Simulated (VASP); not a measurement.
# H15NO6 in VASP: a series of runs, part 2 of 2

VASP 6.6.1. The steps go on from the part before.

### 4 Single point, PBE

INCAR reads:

```
SYSTEM = H15NO6
PREC = Accurate
ENCUT = 520
EDIFF = 1E-6
ISMEAR = -1
SIGMA = 0.02
LREAL = Auto
LASPH = .True.
NELM = 100
ALGO = Normal
ISIF = 2
LWAVE = .False.
LCHARG = .True.
GGA = PE
LELF = .True.
LVHAR = .True.
NBANDS = 45
```

KPOINTS reads:

```
Automatic mesh
0
Gamma
  1 1 1
  0 0 0
```

POSCAR reads:

```
H15NO6
1.0
    5.5955750000      0.0000000000      0.0000000000
    0.0000000000      5.5955750000      0.0000000000
    0.0000000000      0.0000000000      5.5955750000
O H N
6 15 1
Direct
    0.7239470474      0.4773057282      1.0715073965
    0.2555233376      0.2320762388      0.1338915125
    0.1266000366      0.7321857003      0.2607596181
    0.9133467070      0.9646551069      0.7929301278
    0.6619516314     -0.0326686712      0.3043476318
    1.0194305322      0.3292780456      0.5315092730
    0.8917403484      0.4744284546      1.0553160310
    0.6761592866      0.3192701376      1.1263721780
    0.1976561837      0.0919476551      0.0579922528
    0.1683115676      0.2381524687      0.2984501146
    0.2318260411      0.7856922658      0.3825344134
    0.1754243308      0.5825853465      0.1811610067
    0.7872828083      0.9068594380      0.6857382843
    0.8908467852      0.9049650840      0.9573457598
    0.4942655581      0.0032704414      0.2747885606
    0.6849876912     -0.2120068090      0.3039902065
    0.8759421507      0.4094127949      0.4896011581
    0.9867439897      0.1979421239      0.6375394843
    0.2644768411      0.8030988772      0.7883372129
    0.2768437560      0.5551708269      0.6394874521
    0.5134235534      0.6303194935      0.8027593232
    0.3745817007      0.6954602521      0.6928331762
```

The run is started by

```
cat potpaw_PBE.64/O/POTCAR potpaw_PBE.64/H/POTCAR potpaw_PBE.64/N/POTCAR > POTCAR
mpirun -np 1 vasp_gam > vasp.out
```

It took 26 s on 1 thread of Intel Xeon Platinum 8259CL at 2.50GHz (Skylake/Cascade Lake), shared host; peak memory 0.24 GiB.

The run converged. Its results:

* Free energy: -106.1497 eV
* Pressure: 3.0 GPa
* Largest force: 2.784 eV/Å
* Band gap on the k mesh: 3.76 eV, direct

Forces in eV/Å, atoms in the order of the input:
```
O   -1.553  0.449  0.163
O    0.192  1.025  1.617
O   -1.874 -0.213 -2.048
O    0.141 -0.342  0.365
O    0.675 -1.033  0.128
O    1.692  0.442 -0.534
H    1.398 -0.319 -0.219
H   -0.090 -0.261 -0.172
H   -0.501 -0.873 -0.571
H    0.317  0.063 -1.072
H    1.271 -0.433  1.162
H    0.697  0.663  0.810
H   -0.169 -0.033  0.287
H   -0.414  0.184 -0.459
H   -0.031 -0.097 -0.058
H   -0.470  1.462 -0.262
H   -0.991  0.408 -0.290
H   -0.572 -0.847  0.932
H   -0.041 -0.035  0.186
H   -0.508 -0.755  0.040
H   -1.150  0.398 -0.525
N    1.981  0.146  0.518
```

Stress tensor (GPa, compression positive):
```
 4.99  2.70  0.21
 2.70  3.00 -0.58
 0.21 -0.58  1.05
```

Levels at points of the mesh, in eV from the valence-band top:
```csv
k point,band 26,band 27,band 28,band 29,band 30,band 31
"(0.00, 0.00, 0.00)",-1.41,-1.26,0.00,3.76,7.05,7.66
```

### 5 Single point, PBE

INCAR reads:

```
PREC = Accurate ; ENCUT = 520
EDIFF = 1E-7 ; ISMEAR = -1
SIGMA = 0.02 ; LREAL = Auto
LASPH = True ; NELM = 100
ALGO = Fast ; ISIF = 2
LWAVE = False ; LCHARG = False
GGA = PE ; NBANDS = 45
```

KPOINTS reads:

```
Automatic mesh
0
Gamma
  1 1 1
```

POSCAR reads:

```
H15NO6
1.0
    5.5955750000      0.0000000000      0.0000000000
    0.0000000000      5.5955750000      0.0000000000
    0.0000000000      0.0000000000      5.5955750000
O H N
6 15 1
Direct
    0.7093462245      0.4881357144      1.0601234011
    0.3143019261      0.2510197790      0.1210599447
    0.1024738298      0.7437841509      0.2268220871
    0.9231222886      0.9572385322      0.7621736819
    0.6862029371     -0.0443922206      0.2630650112
    1.0430384724      0.3424312962      0.5210188408
    0.8809639760      0.5118151396      1.0975458286
    0.6521224360      0.3409479812      1.1422954745
    0.1998186067      0.1889528779     -0.0070234069
    0.2025171676      0.2847785974      0.2386528641
    0.1850033285      0.7518798336      0.3862337651
    0.2192446710      0.6376824544      0.1612524182
    0.7972549738      0.9487854242      0.6372178016
    0.8525307944      0.8884699070      0.8988531116
    0.5124942477     -0.0054149931      0.2401004365
    0.6844158107     -0.2002475170      0.3156601422
    0.9126675990      0.4245854984      0.4406160225
    0.9802567207      0.2323621790      0.6389691855
    0.3567640502      0.8376976450      0.7609584359
    0.3105668318      0.5531692453      0.7384406428
    0.5809769327      0.6329286981      0.7018224222
    0.3967956823      0.6840226429      0.6704583533
```

The run is started by

```
cat potpaw_PBE.64/O/POTCAR potpaw_PBE.64/H/POTCAR potpaw_PBE.64/N/POTCAR > POTCAR
mpirun -np 1 vasp_gam > vasp.out
```

It took 27 s on 1 thread of Intel Xeon Platinum 8259CL at 2.50GHz (Skylake/Cascade Lake), shared host; peak memory 0.24 GiB.

Results (log left out):

| Quantity | Value |
| --- | --- |
| Free energy | -105.5355 eV |
| Pressure | 4.3 GPa |
| Largest force | 4.471 eV/Å |
| Band gap on the k mesh | 3.93 eV, direct |

Forces on the atoms (eV/Å):
```
O    0.723 -0.564  0.466
O    0.089 -1.318 -4.026
O    0.376  0.199  1.067
O    0.091  0.466 -1.884
O   -1.540  3.469 -0.559
O    0.375  0.621 -0.537
H   -0.778  0.030 -0.009
H    0.317  0.683 -0.755
H    1.453  0.293  1.047
H   -1.826  0.382  3.137
H   -0.504  0.177  0.094
H    0.843 -0.716 -1.099
H    0.555  0.120  0.204
H   -0.661 -0.464  1.896
H    0.968  0.043  0.080
H    0.050 -3.054  0.577
H   -0.063 -0.053  0.332
H   -0.448 -0.534  0.247
H    0.235 -0.283  0.147
H   -1.918 -2.266  1.194
H   -2.036  0.808 -0.047
N    3.697  1.963 -1.572
```

Stress tensor (GPa, compression positive):
```
 1.11  1.96 -5.33
 1.96  8.14 -1.46
-5.33 -1.46  3.52
```

Levels at points of the mesh, in eV from the valence-band top:
| k point | band 25 | band 26 | band 27 | band 28 | band 29 | band 30 | band 31 | band 32 |
| --- | --- | --- | --- | --- | --- | --- | --- | --- |
| (0.00, 0.00, 0.00) | -1.10 | -0.82 | -0.65 | 0.00 | 3.93 | 7.45 | 7.61 | 8.11 |

As with any semilocal functional, this PBE gap is likely too small.

### 6 Molecular dynamics, PBE

INCAR reads:

```
SYSTEM = H15NO6
PREC     = Accurate       ! precision mode
ENCUT    = 520            ! plane-wave cutoff, eV
EDIFF    = 1E-5           ! SCF threshold, eV
ISMEAR   = -1             ! smearing method
SIGMA    = 0.02           ! smearing width, eV
LREAL    = Auto         
LASPH    = .True.         ! aspherical terms in the spheres
NELM     = 100            ! most SCF steps
ALGO     = Fast           ! electronic algorithm
ISIF     = 2              ! what is computed and relaxed
LWAVE    = .False.        ! write WAVECAR
LCHARG   = .False.        ! write CHGCAR
GGA      = PE             ! functional
IBRION   = 0              ! ionic algorithm
NSW      = 40             ! ionic steps
POTIM    = 0.5            ! step
TEBEG    = 400.0        
TEEND    = 400.0        
ISYM     = 0            
NELMIN   = 4            
RANDOM_SEED= 593573 0 0   
MDALGO   = 3            
LANGEVIN_GAMMA= 20 20 20
```

KPOINTS reads:

```
Automatic mesh
0
Gamma
  1 1 1
  0 0 0
```

POSCAR reads:

```
H15NO6
1.0
    5.5955750000      0.0000000000      0.0000000000
    0.0000000000      5.5955750000      0.0000000000
    0.0000000000      0.0000000000      5.5955750000
O H N
6 15 1
Direct
    0.6526660500      0.4974949100      1.0391312400
    0.2538464500      0.1771812600      0.1519301900
    0.0929079400      0.7340219100      0.2587743700
    0.8679947100      0.9214760500      0.8449179400
    0.6662572100      0.0378444000      0.3076227600
    1.0051355100      0.2927286400      0.5609776100
    0.7955181700      0.5858109100      0.9942023700
    0.7070380400      0.3406676200      1.0907563500
    0.1807538300      0.0155159300      0.1488512100
    0.1864183000      0.2359671700      0.3060413200
    0.2020279300      0.7245890200      0.4019999400
    0.1510699800      0.6038345000      0.1596097300
    0.7264152100      0.9295044800      0.7435383900
    0.8110059600      0.9680253800      1.0055600000
    0.4985076700      0.0840744800      0.2574844400
    0.6665666700     -0.1354103700      0.3308764700
    0.8631992900      0.2372952800      0.4726927600
    1.0100744900      0.1733282100      0.6901900900
    0.3068166200      0.8270396800      0.7872039300
    0.1927665400      0.5764958000      0.6934337300
    0.4745686500      0.5894794600      0.7563237400
    0.3396474900      0.6854858700      0.6761288400
```

Potentials or basis: VASP PAW PBE potentials, release 64 (O, H, N).

The run is started by

```
cat potpaw_PBE.64/O/POTCAR potpaw_PBE.64/H/POTCAR potpaw_PBE.64/N/POTCAR > POTCAR
mpirun -np 1 vasp_gam > vasp.out
```

It took 6.3 min on 1 thread of Intel Xeon Platinum 8259CL at 2.50GHz (Skylake/Cascade Lake), shared host; peak memory 0.26 GiB.

Step by step:
```tsv
step	potential energy change (eV)	largest force (eV/Å)	pressure (GPa)	volume (Å³)	temperature (K)
1	0.0000	0.1855	2.47	175.20	420
2	0.0397	1.1606	2.57	175.20	409
3	0.1520	2.5019	2.58	175.20	371
4	0.2949	3.5605	2.55	175.20	326
5	0.4137	3.9742	2.43	175.20	293
6	0.4679	3.5729	2.08	175.20	276
7	0.4730	2.8013	1.62	175.20	270
8	0.4604	2.1606	1.10	175.20	267
9	0.4556	1.8052	0.56	175.20	262
10	0.4820	1.8368	0.09	175.20	258
11	0.5326	2.3531	-0.19	175.20	242
12	0.5984	2.8215	-0.31	175.20	221
13	0.6570	3.0825	-0.23	175.20	208
14	0.6923	3.1439	0.03	175.20	201
15	0.6939	3.0340	0.45	175.20	205
16	0.6639	2.7887	1.01	175.20	217
17	0.6060	2.3642	1.64	175.20	238
18	0.5327	2.0206	2.29	175.20	264
19	0.4798	2.6425	3.06	175.20	286
20	0.4642	3.2132	3.77	175.20	293
21	0.4907	3.5598	4.29	175.20	276
22	0.5439	3.5435	4.66	175.20	253
23	0.5849	3.4588	4.79	175.20	244
24	0.5823	3.2673	4.51	175.20	250
25	0.5578	2.6776	3.92	175.20	256
26	0.5329	1.8501	3.29	175.20	258
27	0.5186	1.5996	2.65	175.20	263
28	0.5259	1.8021	1.96	175.20	276
29	0.5614	2.0231	1.55	175.20	286
30	0.6384	2.2453	1.36	175.20	276
31	0.7414	2.4531	1.35	175.20	257
32	0.8416	3.1933	1.39	175.20	243
33	0.8924	3.5465	1.34	175.20	232
34	0.8752	3.2229	1.14	175.20	239
35	0.8063	2.5483	0.87	175.20	270
36	0.7208	2.2183	0.64	175.20	307
37	0.6415	1.7589	0.64	175.20	349
38	0.5897	1.4409	0.84	175.20	384
39	0.5899	1.5996	1.21	175.20	382
40	0.6378	2.2013	1.74	175.20	366
```
